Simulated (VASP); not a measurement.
The input files of a VASP run:

File POSCAR:
```
MnAs
1.0
  1.8135260532  -3.1411188025   0.0000000000
  1.8135260532   3.1411188025   0.0000000000
  0.0000000000   0.0000000000   5.4375144326
Mn As
2 2
direct
  0.0000000000   0.0000000000   0.5000000000
  0.0000000000   0.0000000000   0.0000000000
  0.3333330000   0.6666670000   0.2500000000
  0.6666670000   0.3333330000   0.7500000000
```

### INCAR
```
# general
SYSTEM   = MnAs
PREC     = Accurate
ENCUT    = 520
LREAL    = .False.
LASPH    = .True.

# electronic loop
EDIFF    = 1E-6
NELM     = 100
ALGO     = Normal
LMAXMIX  = 4

# smearing
ISMEAR   = 1
SIGMA    = 0.1

# functional
GGA      = MK
LUSE_VDW = .True.
AGGAC    = 0.0
PARAM1   = 0.1234568
PARAM2   = 0.7114
ZAB_VDW  = -1.8867

# spin
ISPIN    = 2
MAGMOM   = 2.7 2.7 -0.1 -0.1

# ions
IBRION   = 2
NSW      = 60
ISIF     = 3
EDIFFG   = -0.02

# output
LWAVE    = .False.
LCHARG   = .False.
LORBIT   = 10
```

**KPOINTS**
```
Automatic
0
gamma
 9 9 5
0 0 0
```

POTCAR, in this order: Mn_pv As (PBE.64 set). Program: vasp_std.

### Question
Write an equivalent input for Quantum ESPRESSO's pw.x.

### Answer
One equivalent input (not run):
```
&CONTROL
  calculation = 'vc-relax'
  pseudo_dir = './pseudo'
  outdir = './out'
  tprnfor = .true.
  tstress = .true.
  nstep = 60
  forc_conv_thr = 0.00078
/
&SYSTEM
  ibrav = 0
  nat = 4
  ntyp = 2
  ecutwfc = 96
  occupations = 'smearing'
  smearing = 'methfessel-paxton'
  degauss = 0.00735
  input_dft = 'vdw-df2-b86r'
  nspin = 2
  starting_magnetization(1) = 0.27
  starting_magnetization(2) = -0.01
/
&ELECTRONS
  conv_thr = 7.3e-08
  electron_maxstep = 100
/
&IONS
/
&CELL
/
ATOMIC_SPECIES
  Mn 54.938 Mn.upf
  As 74.922 As.upf
CELL_PARAMETERS angstrom
     1.8135261   -3.1411188    0.0000000
     1.8135261    3.1411188    0.0000000
     0.0000000   -0.0000000    5.4375144
ATOMIC_POSITIONS crystal
  Mn   0.0000000  0.0000000  0.5000000
  Mn   0.0000000  0.0000000  0.0000000
  As   0.3333330  0.6666670  0.2500000
  As   0.6666670  0.3333330  0.7500000
K_POINTS automatic
  9 9 5 0 0 0
```
What does not carry over: the potentials are each code's own (VASP's PAW set, PseudoDojo norm-conserving files in pw.x), so ENCUT and ecutwfc are chosen apart and not converted; conv_thr bounds pw.x's estimated SCF error, while EDIFF bounds the energy change between steps; starting_magnetization is a fraction of the valence charge and MAGMOM a moment in μB, so they match only roughly; forc_conv_thr acts on force components and is met together with etot_conv_thr.

The compound is MnAs in the NiAs type structure. It was relaxed first, which changed the volume by -9 %. The start is the result of an earlier pass.
